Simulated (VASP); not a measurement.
Computed with PBE GGA, VASP's PBE PAW potentials (set 64) (plane waves; VASP).

VASP input:

### INCAR
```
# general
SYSTEM  = Cd32HTe32
PREC    = Normal
ENCUT   = 400
LREAL   = Auto
LASPH   = .True.
ISYM    = 0
NELECT  = 576.0

# electronic loop
EDIFF   = 1E-5
NELM    = 100
NELMIN  = 4
ALGO    = Fast
LMAXMIX = 4

# smearing
ISMEAR  = 0
SIGMA   = 0.05

# functional
GGA     = PE

# ions
IBRION  = 2
NSW     = 120
ISIF    = 2
EDIFFG  = -0.03

# output
LWAVE   = .False.
LCHARG  = .False.
```

File KPOINTS:
```
K-points
0
gamma
 1 1 1
```

File POSCAR:
```
Cd32HTe32
1.0
 13.2498873621   0.0000000000   0.0000000000
  0.0000000000  13.2498873621   0.0000000000
  0.0000000000   0.0000000000  13.2498873621
Cd Te H
32 32 1
direct
  0.5030775799   0.0028613794   0.0023466442
  0.7471724709   0.2473913181   0.0027895837
  0.7472035564   0.0028422721   0.2470188084
  0.9997679791   0.0000299919   0.9998963168
  0.2486597399   0.2484728984   0.9961682440
  0.5016558916   0.5017289187   0.9960130646
  0.7504199264   0.7505612364   0.9994156772
  0.2486623616   0.9959158338   0.2477913245
  0.4820611168   0.2663836082   0.2671516733
  0.7538009729   0.5019944723   0.2483652956
  0.5013856254   0.9964948073   0.5011818325
  0.7536912366   0.2486581780   0.5020031572
  0.7502537481   0.9996194573   0.7502685293
  0.0023738997   0.5031668434   0.0022754628
  0.2470520137   0.7472884509   0.0027978285
  0.9960597918   0.2488200951   0.2483744020
  0.2664182871   0.4829384537   0.2664294723
  0.5012729537   0.7534815157   0.2483952887
  0.0019249869   0.0021102504   0.5028056662
  0.2697758327   0.2700575175   0.4818963298
  0.4839570746   0.4830911500   0.4836479891
  0.7465941405   0.7467889666   0.5021712900
  0.2468033238   0.0027881676   0.7468356993
  0.5015819812   0.2479210042   0.7535949505
  0.7470452307   0.5027921896   0.7470056681
  0.0027871668   0.7476997119   0.2469388619
  0.9966178038   0.5017370889   0.5019625111
  0.2487965482   0.7537761084   0.5014229802
  0.0027931366   0.2465659317   0.7471338626
  0.2480116495   0.5017623280   0.7537677885
  0.5029967479   0.7475797953   0.7473339103
  0.9994854131   0.7504420846   0.7503368764
  0.6177040473   0.1321751780   0.1317688845
  0.8748012642   0.3753286100   0.1222955078
  0.8749226082   0.1227488064   0.3749942721
  0.1250606958   0.1252722513   0.1250773241
  0.3748958964   0.3752933484   0.1167242340
  0.6250621743   0.6250663302   0.1247024219
  0.8749713378   0.8753108019   0.1254173278
  0.3741431205   0.1154518824   0.3750477345
  0.6335815994   0.3744860560   0.3744155389
  0.8750231790   0.6277444554   0.3747261909
  0.6250539846   0.1248846636   0.6248275000
  0.8750151432   0.3748492647   0.6277572122
  0.8748432709   0.1255956729   0.8752189675
  0.1317396360   0.6181181850   0.1315374237
  0.3753373757   0.8748687044   0.1219613854
  0.1160192028   0.3751329550   0.3749130067
  0.3754618524   0.6326943282   0.3754969384
  0.6273168504   0.8747793017   0.3744880797
  0.1319910741   0.1319204759   0.6174901572
  0.3754856597   0.3757459834   0.6351749291
  0.6175507043   0.6179989859   0.6180832804
  0.8743081635   0.8744966778   0.6242954393
  0.3749532527   0.1223905234   0.8748682791
  0.6271880604   0.3751172405   0.8745805271
  0.8746981168   0.6246065452   0.8746872232
  0.1227027586   0.8752700083   0.3750736509
  0.1249272446   0.6252654650   0.6249291284
  0.3750264774   0.8751170766   0.6272213690
  0.1224254878   0.3748950954   0.8748918727
  0.3750605550   0.6275538526   0.8747327738
  0.6244324110   0.8750152564   0.8749314525
  0.1254407497   0.8750976131   0.8751952169
  0.3719668575   0.3709963795   0.3806967606
```

POTCAR, in this order: Cd Te H (PBE.64 set). Program: vasp_gam.

Output of the run:

### OSZICAR
```
...
RMM:   3    -0.154976410189E+03   -0.52564E-04   -0.59052E-04   696   0.443E-02    0.313E-02
RMM:   4    -0.154976410026E+03    0.16259E-06   -0.84981E-05   682   0.166E-02
  40 F= -.15497641E+03 E0= -.15493840E+03  d E =-.830123E-02
       N       E                     dE             d eps       ncg     rms          rms(c)
DAV:   1    -0.154975718106E+03    0.69208E-03   -0.61458E+00   704   0.376E+00    0.433E-01
RMM:   2    -0.154979235708E+03   -0.35176E-02   -0.40397E-02   696   0.348E-01    0.103E-01
RMM:   3    -0.154979750300E+03   -0.51459E-03   -0.54830E-03   696   0.131E-01    0.916E-02
RMM:   4    -0.154979770815E+03   -0.20516E-04   -0.78249E-04   698   0.498E-02    0.631E-02
RMM:   5    -0.154979777623E+03   -0.68081E-05   -0.21054E-04   696   0.249E-02    0.135E-02
RMM:   6    -0.154979779996E+03   -0.23723E-05   -0.42126E-05   487   0.976E-03
  41 F= -.15497978E+03 E0= -.15494174E+03  d E =-.336997E-02
       N       E                     dE             d eps       ncg     rms          rms(c)
DAV:   1    -0.154979837228E+03   -0.59605E-04   -0.35164E-01   744   0.900E-01    0.988E-02
RMM:   2    -0.154980041019E+03   -0.20379E-03   -0.23146E-03   696   0.832E-02    0.248E-02
RMM:   3    -0.154980070522E+03   -0.29504E-04   -0.31197E-04   696   0.313E-02    0.247E-02
RMM:   4    -0.154980071576E+03   -0.10535E-05   -0.45111E-05   500   0.118E-02
  42 F= -.15498007E+03 E0= -.15494202E+03  d E =-.366155E-02
       N       E                     dE             d eps       ncg     rms          rms(c)
DAV:   1    -0.154979450012E+03    0.62051E-03   -0.41372E+00   696   0.312E+00    0.315E-01
RMM:   2    -0.154981510107E+03   -0.20601E-02   -0.23670E-02   696   0.273E-01    0.736E-02
RMM:   3    -0.154981810983E+03   -0.30088E-03   -0.32660E-03   696   0.103E-01    0.660E-02
RMM:   4    -0.154981817146E+03   -0.61632E-05   -0.45754E-04   697   0.385E-02    0.459E-02
RMM:   5    -0.154981818251E+03   -0.11051E-05   -0.12139E-04   694   0.192E-02    0.108E-02
RMM:   6    -0.154981819869E+03   -0.16175E-05   -0.21458E-05   447   0.716E-03
  43 F= -.15498182E+03 E0= -.15494381E+03  d E =-.174829E-02
       N       E                     dE             d eps       ncg     rms          rms(c)
DAV:   1    -0.154981847452E+03   -0.29200E-04   -0.31955E-01   736   0.865E-01    0.839E-02
RMM:   2    -0.154982007825E+03   -0.16037E-03   -0.18259E-03   696   0.757E-02    0.202E-02
RMM:   3    -0.154982030994E+03   -0.23169E-04   -0.25041E-04   696   0.284E-02    0.202E-02
RMM:   4    -0.154982031391E+03   -0.39714E-06   -0.35734E-05   470   0.106E-02
  44 F= -.15498203E+03 E0= -.15494404E+03  d E =-.195982E-02
       N       E                     dE             d eps       ncg     rms          rms(c)
DAV:   1    -0.154981864149E+03    0.16684E-03   -0.23080E+00   704   0.227E+00    0.219E-01
RMM:   2    -0.154982955317E+03   -0.10912E-02   -0.12572E-02   696   0.196E-01    0.555E-02
RMM:   3    -0.154983102780E+03   -0.14746E-03   -0.17167E-03   696   0.735E-02    0.491E-02
RMM:   4    -0.154983102545E+03    0.23469E-06   -0.24386E-04   698   0.275E-02    0.329E-02
RMM:   5    -0.154983102698E+03   -0.15246E-06   -0.63966E-05   542   0.137E-02
  45 F= -.15498310E+03 E0= -.15494510E+03  d E =-.107131E-02
       N       E                     dE             d eps       ncg     rms          rms(c)
DAV:   1    -0.154983175546E+03   -0.73001E-04   -0.64938E-02   744   0.381E-01    0.333E-02
RMM:   2    -0.154983207280E+03   -0.31734E-04   -0.37038E-04   696   0.336E-02    0.106E-02
RMM:   3    -0.154983212201E+03   -0.49213E-05   -0.53559E-05   561   0.129E-02    0.116E-02
RMM:   4    -0.154983212304E+03   -0.10216E-06   -0.77284E-06   398   0.473E-03
  46 F= -.15498321E+03 E0= -.15494521E+03  d E =-.118091E-02
       N       E                     dE             d eps       ncg     rms          rms(c)
DAV:   1    -0.154983236698E+03   -0.24497E-04   -0.25872E-01   720   0.760E-01    0.741E-02
RMM:   2    -0.154983358044E+03   -0.12135E-03   -0.14128E-03   696   0.657E-02    0.188E-02
RMM:   3    -0.154983374889E+03   -0.16846E-04   -0.19432E-04   696   0.247E-02    0.165E-02
RMM:   4    -0.154983375039E+03   -0.15007E-06   -0.28013E-05   445   0.925E-03
  47 F= -.15498338E+03 E0= -.15494538E+03  d E =-.134365E-02
       N       E                     dE             d eps       ncg     rms          rms(c)
DAV:   1    -0.154983377240E+03   -0.23503E-05   -0.18480E+00   704   0.191E+00    0.174E-01
RMM:   2    -0.154984198313E+03   -0.82107E-03   -0.93164E-03   696   0.162E-01    0.460E-02
RMM:   3    -0.154984307808E+03   -0.10949E-03   -0.12779E-03   698   0.599E-02    0.438E-02
RMM:   4    -0.154984303460E+03    0.43480E-05   -0.15769E-04   698   0.220E-02    0.301E-02
RMM:   5    -0.154984302887E+03    0.57272E-06   -0.52387E-05   512   0.115E-02
  48 F= -.15498430E+03 E0= -.15494630E+03  d E =-.927848E-03
       N       E                     dE             d eps       ncg     rms          rms(c)
DAV:   1    -0.154976341793E+03    0.79617E-02   -0.16643E+01   696   0.572E+00    0.523E-01
RMM:   2    -0.154983919912E+03   -0.75781E-02   -0.85717E-02   696   0.492E-01    0.137E-01
RMM:   3    -0.154984912872E+03   -0.99296E-03   -0.11614E-02   698   0.181E-01    0.131E-01
RMM:   4    -0.154984881147E+03    0.31725E-04   -0.14285E-03   698   0.665E-02    0.943E-02
RMM:   5    -0.154984865741E+03    0.15406E-04   -0.49168E-04   697   0.351E-02    0.260E-02
RMM:   6    -0.154984868699E+03   -0.29579E-05   -0.66145E-05   536   0.126E-02
  49 F= -.15498487E+03 E0= -.15494686E+03  d E =-.149366E-02
       N       E                     dE             d eps       ncg     rms          rms(c)
DAV:   1    -0.154983306026E+03    0.15597E-02   -0.35896E+00   696   0.266E+00    0.253E-01
RMM:   2    -0.154984888782E+03   -0.15828E-02   -0.17988E-02   696   0.225E-01    0.647E-02
RMM:   3    -0.154985098078E+03   -0.20930E-03   -0.24684E-03   698   0.837E-02    0.568E-02
RMM:   4    -0.154985090409E+03    0.76687E-05   -0.30392E-04   698   0.307E-02    0.400E-02
RMM:   5    -0.154985086772E+03    0.36366E-05   -0.95599E-05   593   0.157E-02
  50 F= -.15498509E+03 E0= -.15494708E+03  d E =-.171173E-02
       N       E                     dE             d eps       ncg     rms          rms(c)
DAV:   1    -0.154984930953E+03    0.15946E-03   -0.35898E-01   720   0.840E-01    0.818E-02
RMM:   2    -0.154985087662E+03   -0.15671E-03   -0.17700E-03   696   0.706E-02    0.200E-02
RMM:   3    -0.154985106886E+03   -0.19223E-04   -0.23374E-04   696   0.259E-02    0.161E-02
RMM:   4    -0.154985106191E+03    0.69450E-06   -0.31011E-05   446   0.948E-03
  51 F= -.15498511E+03 E0= -.15494710E+03  d E =-.173115E-02
       N       E                     dE             d eps       ncg     rms          rms(c)
DAV:   1    -0.154985072165E+03    0.34720E-04   -0.70475E-02   720   0.372E-01    0.360E-02
RMM:   2    -0.154985103871E+03   -0.31705E-04   -0.35521E-04   696   0.317E-02    0.853E-03
RMM:   3    -0.154985107869E+03   -0.39984E-05   -0.48319E-05   467   0.118E-02    0.775E-03
RMM:   4    -0.154985107723E+03    0.14620E-06   -0.62768E-06   369   0.411E-03
  52 F= -.15498511E+03 E0= -.15494710E+03  d E =-.173268E-02
       N       E                     dE             d eps       ncg     rms          rms(c)
DAV:   1    -0.154985060021E+03    0.47848E-04   -0.11463E+00   704   0.143E+00    0.123E-01
RMM:   2    -0.154985548517E+03   -0.48850E-03   -0.54749E-03   696   0.119E-01    0.336E-02
RMM:   3    -0.154985612908E+03   -0.64391E-04   -0.74422E-04   698   0.439E-02    0.326E-02
RMM:   4    -0.154985609515E+03    0.33928E-05   -0.85611E-05   634   0.159E-02
  53 F= -.15498561E+03 E0= -.15494761E+03  d E =-.501792E-03
```

**OUTCAR**
```
------------------------ aborting loop because EDIFF is reached ----------------------------------------
  FORCE on cell =-STRESS in cart. coord.  units (eV):
  Direction    XX          YY          ZZ          XY          YZ          ZX
  --------------------------------------------------------------------------------------
  Total       -9.6099580     -9.4511119     -9.6097865     -0.4721768      0.4045274      0.7374856
  in kB       -6.6190477     -6.5096394     -6.6189296     -0.3252211      0.2786262      0.5079577
  external PRESSURE =      -6.5825389 kB  Pullay stress =       0.0000000 kB
  volume of cell :     2326.14
      direct lattice vectors                 reciprocal lattice vectors
    13.249887362  0.000000000  0.000000000     0.075472340  0.000000000  0.000000000
     0.000000000 13.249887362  0.000000000     0.000000000  0.075472340  0.000000000
     0.000000000  0.000000000 13.249887362     0.000000000  0.000000000  0.075472340
  FREE ENERGIE OF THE ION-ELECTRON SYSTEM (eV)
  ---------------------------------------------------
  free  energy   TOTEN  =      -154.9856095150 eV

  energy  without entropy=     -154.9096107481  energy(sigma->0) =     -154.94761013

 reached required accuracy - stopping structural energy minimisation
```
(Selected blocks of OUTCAR.)

### CONTCAR
```
Cd32HTe32
   1.00000000000000
    13.2498873621000008    0.0000000000000000    0.0000000000000000
     0.0000000000000000   13.2498873621000008    0.0000000000000000
     0.0000000000000000    0.0000000000000000   13.2498873621000008
  Cd              Te              H
    32    32     1
Direct
     0.5001941610239440    0.9996788683202164    0.0023297877689073
     0.7499200520911593    0.2491855136999742    0.0001264199635264
     0.7489852399273174    0.0001584490800637    0.2498275380442969
     0.9991791813060187    0.9992044408493123    0.9988007248368290
     0.2494601313921528    0.2495966845867409    0.9995248958682681
     0.4992752495096753    0.4992063944432699    0.0007991216480120
     0.7493560192053150    0.7499359980454273    0.0006070866362545
     0.2458224945526465    0.9946126855794765    0.2493992871325991
     0.4938572281799057    0.2514607356535314    0.2564108056507299
     0.7497747768737086    0.4993187581630655    0.2506993883091614
     0.5007685449280666    0.9942691487548990    0.5028964053031585
     0.7500937399502817    0.2496882614038410    0.5006326301231271
     0.7493683385454198    0.9995740373818162    0.7503368283015737
     0.9988368548815545    0.4995324154300260    0.0013958616041283
     0.2492312721244987    0.7504754878233049    0.9991467960333020
     0.9954098128829995    0.2458265082188925    0.2496689017514399
     0.2484249822088481    0.4972346774038238    0.2521812102056111
     0.4991164730152569    0.7491815515140253    0.2507493491966871
     0.0051024553679443    0.0049337773381086    0.5073533028090320
     0.2984257300720982    0.2979114878302072    0.4534643749069250
     0.4964685231634129    0.4964761388287784    0.5011457332935010
     0.7503854440220643    0.7501206306966171    0.5011876852263241
     0.2430166173064927    0.0044855838437120    0.7446360634145954
     0.4999669245743003    0.2457152885455103    0.7558382265007767
     0.7494409280659576    0.5000848157350080    0.7502763037081952
     0.9992109307305480    0.7497140001357244    0.2501520219727563
     0.9956689023023082    0.5003278007021411    0.5020977491759814
     0.2498232804476937    0.7496415005932924    0.4999921345451317
     0.0039906890458822    0.2430078983577070    0.7446241018896484
     0.2449622125189943    0.5003353072398885    0.7556289450188298
     0.4994618817837270    0.7492590037443513    0.7506128230418926
     0.9990151498672857    0.7499676922994364    0.7500002790560403
     0.6234871083877463    0.1268876211857975    0.1269202383026926
     0.8735662354760706    0.3741990501357040    0.1252724300127114
     0.8740422536122310    0.1214311167520680    0.3775898774157075
     0.1237353318722010    0.1233921597757145    0.1251632852390965
     0.3735832924671269    0.3745798652297672    0.1241595684813275
     0.6245484312004931    0.6243916290318011    0.1255171337705425
     0.8744902552415882    0.8749652900928877    0.1248568558757281
     0.3767705739987823    0.1122680318336889    0.3727615032458098
     0.6260786633054571    0.3748438603706781    0.3765573321279905
     0.8734497437458422    0.6255095941421772    0.3751429459477830
     0.6235647019081518    0.1241056512252857    0.6256758019145533
     0.8741184188632543    0.3730817853527194    0.6279134687276314
     0.8750282755315484    0.1245321915752907    0.8740721833558195
     0.1245718007767230    0.6254213471670511    0.1247364386743697
     0.3744008839428187    0.8731124638568112    0.1248753322062451
     0.1143883070458818    0.3769946918893377    0.3720659451930313
     0.3739669461223681    0.6248354160045633    0.3756759205761943
     0.6258396995362796    0.8729686071275311    0.3749649304914130
     0.1352138114111889    0.1354712298883566    0.6148929081896473
     0.3773782275743076    0.3779792309232338    0.6375534145739329
     0.6246705054494350    0.6249086183055994    0.6249876835158880
     0.8754788855853053    0.8761173723059831    0.6254916374228685
     0.3724955171685043    0.1209495798375115    0.8767908276142889
     0.6254793646460974    0.3746916776763747    0.8765558699421916
     0.8743485335046903    0.6247593261043228    0.8757678360712052
     0.1212695984196998    0.8736524937201620    0.3775452762811963
     0.1235605165353347    0.6241299172643606    0.6253680308451192
     0.3727649302167297    0.8736211618153472    0.6280960487734873
     0.1206232953916822    0.3722302858928984    0.8766755966305388
     0.3744164162177029    0.6249570705681672    0.8765711544827459
     0.6242706755401989    0.8747384388408577    0.8758920319772476
     0.1243641906133793    0.8754034448032221    0.8735215928792200
     0.3812913867236915    0.3737982369625600    0.3715851162045326
```

The cell is charged, with a uniform compensating background. The supercell is sampled at Γ alone, which is coarse: total energies, pressure and levels can be off, energies of defects by several tenths of an eV.

The cell is a supercell with a defect, built from CdTe (zinc blende): H_i, charge +1. The run is not spin-polarised, so no state with unpaired spins was tried. It did not end as a closed-shell H⁺ in a full valence band: the three levels at the valence-band top are partly filled (1.44, 1.40 and 1.16 electrons), which leaves two holes there, and the hydrogen sits hydride-like next to a Cd atom. The charge +1 is that of the whole cell, and a start with H bound to Te may well end lower in energy.
